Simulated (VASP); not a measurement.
# The low-index faces of Tl, part 2 of 4

How do surface energy, work function and relaxation of Tl depend on the face?

VASP 6.6.1; r2SCAN; plane waves and PAW (Tl).

So far. Step 3 (The bulk reference, job self-consistent run, k-mesh …): The run ends at a pressure of -0.04 GPa.

## Step 4: Relaxing the slab, 8 atoms, face Tl(0001)

System of this step: Tl(0001). The cell holds 8 atoms: 8 Tl. Its edges and angles: a = 3.547 Å, b = 3.547 Å, c = 34.050 Å, α = 90.0°, β = 90.0°, γ = 60.0°. It derives from Tl. 8 layers of hcp Tl, cut at this functional's lattice. Vacuum lies along c.

All atoms relax at the fixed cell.

Contents of INCAR:

```
SYSTEM = Tl
PREC = Normal
ENCUT = 320
EDIFF = 1E-05
NELM = 120
ISMEAR = 1
SIGMA = 0.15
LREAL = .FALSE.
ALGO = Normal
METAGGA = R2SCAN
LASPH = .TRUE.
NBANDS = 20
LORBIT = 11
LWAVE = .FALSE.
LCHARG = .FALSE.
KPAR = 4
IBRION = 2
NSW = 40
ISIF = 2
EDIFFG = -0.03
POTIM = 0.4
MAXMIX = 40
```

Contents of POSCAR:

```
Tl
1.0
    3.5473926875      0.0000000000      0.0000000000
    1.7736963438      3.0721321846      0.0000000000
    0.0000000000      0.0000000000     34.0498885902
Tl
8
Direct
    0.6666666700      0.6666666700      0.2202650400
    0.0000000000      0.0000000000      0.3001893100
    0.6666666700      0.6666666700      0.3801135900
    0.0000000000      0.0000000000      0.4600378600
    0.6666666700      0.6666666700      0.5399621400
    0.0000000000      0.0000000000      0.6198864100
    0.6666666700      0.6666666700      0.6998106900
    0.0000000000      0.0000000000      0.7797349600
```

Contents of KPOINTS:

```
Automatic mesh
0
Gamma
12 12 1
0 0 0
```

The projector-augmented-wave data sets are Tl (PBE family, release 64).

On the command line:

```sh
$ mpirun -np 4 vasp_std
```

The program printed:

```text
[banner, memory and clock lines left out]
running    4 mpi-ranks, on    1 nodes
 distrk:  each k-point on    1 cores,    4 groups
 distr:  one band on    1 cores,    1 groups

 POSCAR found type information on POSCAR Tl
 POSCAR found :  1 types and       8 ions
 [... a notice as in an earlier step ...]

 LDA part: xc-table for (None), standard interpolation
 POSCAR, INCAR and KPOINTS ok, starting setup
 FFT: planning ... GRIDC
 FFT: planning ... GRID_SOFT
 FFT: planning ... GRID
 WAVECAR not read
 entering main loop
       N       E                     dE             d eps       ncg     rms          rms(c)
DAV:   1    -0.256552951244E+03   -0.25655E+03   -0.46532E+03   760   0.585E+02
DAV:   2    -0.404649074362E+03   -0.14810E+03   -0.14219E+03  1052   0.128E+02
DAV:   3    -0.423198476869E+03   -0.18549E+02   -0.18269E+02   864   0.521E+01
DAV:   4    -0.423882287490E+03   -0.68381E+00   -0.67899E+00  1028   0.118E+01
DAV:   5    -0.423904932105E+03   -0.22645E-01   -0.22640E-01  1140   0.228E+00    0.116E+00
DAV:   6    -0.425857004987E+03   -0.19521E+01   -0.76692E+00  1148   0.752E+00    0.173E+00
DAV:   7    -0.425262405417E+03    0.59460E+00   -0.60114E+00  1144   0.633E+00    0.610E-01
DAV:   8    -0.425283350942E+03   -0.20946E-01   -0.49696E-01  1032   0.258E+00    0.356E-01
DAV:   9    -0.425275333732E+03    0.80172E-02   -0.10672E-01   940   0.136E+00    0.120E-01
DAV:  10    -0.425277493214E+03   -0.21595E-02   -0.12697E-02   960   0.524E-01    0.726E-02
DAV:  11    -0.425278740749E+03   -0.12475E-02   -0.35536E-03   944   0.228E-01    0.414E-02
DAV:  12    -0.425279151096E+03   -0.41035E-03   -0.80315E-04   896   0.117E-01    0.253E-02
DAV:  13    -0.425279775290E+03   -0.62419E-03   -0.78379E-04   928   0.921E-02    0.129E-02
DAV:  14    -0.425280081881E+03   -0.30659E-03   -0.22134E-04   888   0.538E-02    0.613E-03
DAV:  15    -0.425280250016E+03   -0.16814E-03   -0.47572E-05   744   0.265E-02    0.442E-03
DAV:  16    -0.425280425626E+03   -0.17561E-03   -0.66237E-05   712   0.238E-02    0.249E-03
DAV:  17    -0.425280513267E+03   -0.87641E-04   -0.20405E-05   680   0.160E-02    0.168E-03
DAV:  18    -0.425280582977E+03   -0.69709E-04   -0.10139E-05   596   0.138E-02    0.125E-03
DAV:  19    -0.425280598718E+03   -0.15741E-04   -0.42644E-06   668   0.904E-03    0.445E-04
DAV:  20    -0.425280601952E+03   -0.32343E-05   -0.57506E-07   560   0.492E-03
   1 F= -.42528060E+03 E0= -.42527773E+03  d E =-.425281E+03
 curvature:   0.00 expect dE= 0.000E+00 dE for cont linesearch  0.000E+00
 trial: gam= 0.00000 g(F)=  0.342E-02 g(S)=  0.000E+00 ort = 0.000E+00 (trialstep = 0.100E+01)
 search vector abs. value=  0.342E-02
 bond charge predicted
       N       E                     dE             d eps       ncg     rms          rms(c)
DAV:   1    -0.425283490079E+03   -0.28914E-02   -0.17336E-02   820   0.562E-01    0.214E-02
DAV:   2    -0.425283774687E+03   -0.28461E-03   -0.22109E-03   944   0.182E-01    0.157E-02
DAV:   3    -0.425283726259E+03    0.48429E-04   -0.55368E-04   980   0.804E-02    0.569E-03
DAV:   4    -0.425283745701E+03   -0.19443E-04   -0.45346E-05   780   0.308E-02    0.234E-03
DAV:   5    -0.425283753194E+03   -0.74929E-05   -0.90023E-06   632   0.158E-02
   2 F= -.42528375E+03 E0= -.42528107E+03  d E =-.315124E-02
[...]
3 F= -.42528989E+03 E0= -.42528779E+03  d E =-.928819E-02
[...]
4 F= -.42528624E+03 E0= -.42528522E+03  d E =-.563576E-02
[...]
5 F= -.42529110E+03 E0= -.42528937E+03  d E =-.105027E-01
[...]
6 F= -.42529213E+03 E0= -.42529043E+03  d E =-.102705E-02
[...]
7 F= -.42529437E+03 E0= -.42529275E+03  d E =-.326316E-02
[...]
8 F= -.42529503E+03 E0= -.42529350E+03  d E =-.392326E-02
 curvature:  -8.39 expect dE=-0.168E-02 dE for cont linesearch -0.233E-03
 ZBRENT: bracketing found
 ZBRENT: interpolating
 opt :  16.1041  next Energy=  -425.295275 (dE=-0.417E-02)
 bond charge predicted
       N       E                     dE             d eps       ncg     rms          rms(c)
DAV:   1    -0.425294777902E+03    0.24649E-03   -0.38785E-02   768   0.836E-01    0.376E-02
DAV:   2    -0.425295316915E+03   -0.53901E-03   -0.41684E-03   912   0.264E-01    0.897E-03
DAV:   3    -0.425295350079E+03   -0.33165E-04   -0.24182E-04  1068   0.697E-02    0.933E-03
DAV:   4    -0.425295349459E+03    0.62044E-06   -0.25149E-06   564   0.870E-03
   9 F= -.42529535E+03 E0= -.42529381E+03  d E =-.424476E-02
 curvature:  -8.90 expect dE=-0.114E-02 dE for cont linesearch -0.173E-05
 trial: gam= 0.23003 g(F)=  0.128E-03 g(S)=  0.000E+00 ort =-0.111E-04 (trialstep = 0.481E+01)
 search vector abs. value=  0.157E-03
 reached required accuracy - stopping structural energy minimisation
```

It took 2.6 min on 4 MPI ranks of Intel Xeon 6975P-C (Granite Rapids), shared host; peak memory 0.93 GiB; 9.8 min of CPU time.

From OUTCAR (step 4):

```text
  LATTYP: Found a hexagonal cell.
 ALAT       =     3.5473926875
 C/A-ratio  =     9.5985676212

 Subroutine GETGRP returns: Found 12 space group operations
 (whereof  6 operations were pure point group operations)

The static configuration has the point symmetry C_3v.
 The point group associated with its full space group is D_3d.

 Found     19 irreducible k-points:

   k-points           NKPTS =     19   k-points in BZ     NKDIM =     19   number of bands    NBANDS=     20

   dimension x,y,z NGX =    16 NGY =   16 NGZ =  150
   dimension x,y,z NGXF=    32 NGYF=   32 NGZF=  300

   ENCUT  =  320.0 eV  23.52 Ry    4.85 a.u.   5.17  5.17 49.66*2*pi/ulx,y,z

   NELECT =      24.0000    total number of electrons

 E-fermi :   1.4572

 k-point     1 :       0.0000    0.0000    0.0000
  band No.  band energies     occupation
    ...
      6      -6.0441      2.00000
      7      -4.9261      2.00000
      8      -4.0874      2.00000
      9      -0.8346      2.00000
     10       0.1763      2.00000
     11       1.6906     -0.05020
     12       3.1642     -0.00000
     13       4.4450     -0.00000
     14       5.2925      0.00000
     15       5.3471      0.00000
    ...

 k-point     2 :       0.0833   -0.0000    0.0000
  band No.  band energies     occupation
    ...
      6      -5.9227      2.00000
      7      -4.8132      2.00000
      8      -3.9877      2.00000
      9      -0.6803      2.00000
     10       0.3099      2.00000
     11       1.7944     -0.00662
     12       3.2491     -0.00000
     13       4.5292      0.00000
     14       5.3841      0.00000
     15       5.4351      0.00000
    ...

  Total       -0.8716451     -0.8716451     -0.5006439     -0.0000000      0.0000000      0.0000000
  in kB       -3.7634437     -3.7634437     -2.1615966     -0.0000000      0.0000000      0.0000000
  external PRESSURE =      -3.2294947 kB  Pullay stress =       0.0000000 kB

  energy-cutoff  :      320.00
  volume of cell :      371.08
      direct lattice vectors                 reciprocal lattice vectors
     3.547392687  0.000000000  0.000000000     0.281897181 -0.162753414  0.000000000
     1.773696344  3.072132185  0.000000000     0.000000000  0.325506827  0.000000000
     0.000000000  0.000000000 34.049888590     0.000000000  0.000000000  0.029368672

 POSITION                                       TOTAL-FORCE (eV/Angst)
 -----------------------------------------------------------------------------------
      3.54739      2.04809      7.53310         0.000000      0.000000      0.029704
      0.00000      0.00000     10.26836        -0.000000     -0.000000     -0.009387
      3.54739      2.04809     12.89025        -0.000000     -0.000000     -0.000735
      0.00000      0.00000     15.62694        -0.000000     -0.000000      0.026340
      3.54739      2.04809     18.42295         0.000000     -0.000000     -0.026340
      0.00000      0.00000     21.15963         0.000000      0.000000      0.000735
      3.54739      2.04809     23.78152         0.000000      0.000000      0.009387
      0.00000      0.00000     26.51679        -0.000000     -0.000000     -0.029704
 -----------------------------------------------------------------------------------
    total drift:                               -0.000004     -0.000002     -0.000008

  FREE ENERGIE OF THE ION-ELECTRON SYSTEM (eV)
  ---------------------------------------------------
  free  energy   TOTEN  =      -425.2953494589 eV

  energy  without entropy=     -425.2907339264  energy(sigma->0) =     -425.29381095

 total charge
# of ion       s       p       d       tot
------------------------------------------
    1        1.639   0.605   0.046   2.290
    2        1.599   0.748   0.065   2.413
    3        1.615   0.716   0.067   2.398
    4        1.633   0.663   0.061   2.357
    5        1.633   0.663   0.061   2.357
    6        1.615   0.716   0.067   2.398
    7        1.599   0.748   0.065   2.413
    8        1.639   0.605   0.046   2.290
--------------------------------------------------
tot         12.970   5.466   0.480  18.917

[... 1 part as in an earlier step ...]

[... 7 further parts left out ...]
```

CONTCAR:

```
Tl
   1.00000000000000
     3.5473926874999999    0.0000000000000000    0.0000000000000000
     1.7736963438000000    3.0721321846000000    0.0000000000000000
     0.0000000000000000    0.0000000000000000   34.0498885901999984
  Tl
     8
Direct
     0.6666666699999979    0.6666666699999979    0.2212370707295971
     0.0000000000000000    0.0000000000000000    0.3015682353077135
     0.6666666699999979    0.6666666699999979    0.3785696380196976
     0.0000000000000000    0.0000000000000000    0.4589423732557346
     0.6666666699999979    0.6666666699999979    0.5410576267442654
     0.0000000000000000    0.0000000000000000    0.6214303619803024
     0.6666666699999979    0.6666666699999979    0.6984317646922864
     0.0000000000000000    0.0000000000000000    0.7787629292704028
```

The run keeps the 12 symmetry operations of its start, so it cannot find a distortion of lower symmetry.

The steps of the relaxation:

```
step  energy less that of the first step (eV)  largest force (eV/Å)
   1                                   0.0000                0.1505
   2                                  -0.0032                0.1259
   3                                  -0.0093                0.0560
   4                                  -0.0056                0.1159
   5                                  -0.0105                0.0617
   6                                  -0.0115                0.0536
   7                                  -0.0138                0.0444
   8                                  -0.0144                0.0440
   9                                  -0.0147                0.0297
```

The atoms that moved most (Å):

```
atom     dx     dy      dz  length
 Tl3  0.000  0.000  -0.053   0.053
 Tl6  0.000  0.000   0.053   0.053
 Tl2  0.000  0.000   0.047   0.047
 Tl7  0.000  0.000  -0.047   0.047
 Tl4  0.000  0.000  -0.037   0.037
 Tl5  0.000  0.000   0.037   0.037
 Tl1  0.000  0.000   0.033   0.033
 Tl8  0.000  0.000  -0.033   0.033
```

Final coordinates:

```xyz
8
Lattice="3.5474 0.0000 0.0000 1.7737 3.0721 0.0000 0.0000 0.0000 34.0499" Properties=species:S:1:pos:R:3
Tl    3.5474    2.0481    7.5331
Tl    0.0000    0.0000   10.2684
Tl    3.5474    2.0481   12.8903
Tl    0.0000    0.0000   15.6269
Tl    3.5474    2.0481   18.4230
Tl    0.0000    0.0000   21.1596
Tl    3.5474    2.0481   23.7815
Tl    0.0000    0.0000   26.5168
```

This step gave:

| Item | Value |
| --- | --- |
| electronic steps | 54 |
| electrons | 24 |
| free energy (TOTEN) | -425.2953 eV |
| energy at zero smearing | -425.2938 eV |
| Fermi energy | 1.457 eV |

The run ended after 9 ionic steps, 0.015 eV below its first step, once the forces on the free atoms met EDIFFG = -0.03.

(Continued in part 3 of 4.)

[Lines on the potential files, build, host, timing and source positions are cut from VASP's logs without a mark.]

[Logs are printed without paths, hosts, clocks, repeated set-up lines and the standing remarks that a program may print on its own settings, such as how far it seeks lower states.]

[Hosts, paths, dates, database ids (printed as entryN), source tags and the programs' standing remarks are cut or masked in the printed files.]

[Runs that stopped without an error message from VASP are left out.]

[In band tables of VASP the shares of atoms and orbitals are scaled to a sum of 1 inside the atoms' spheres.]
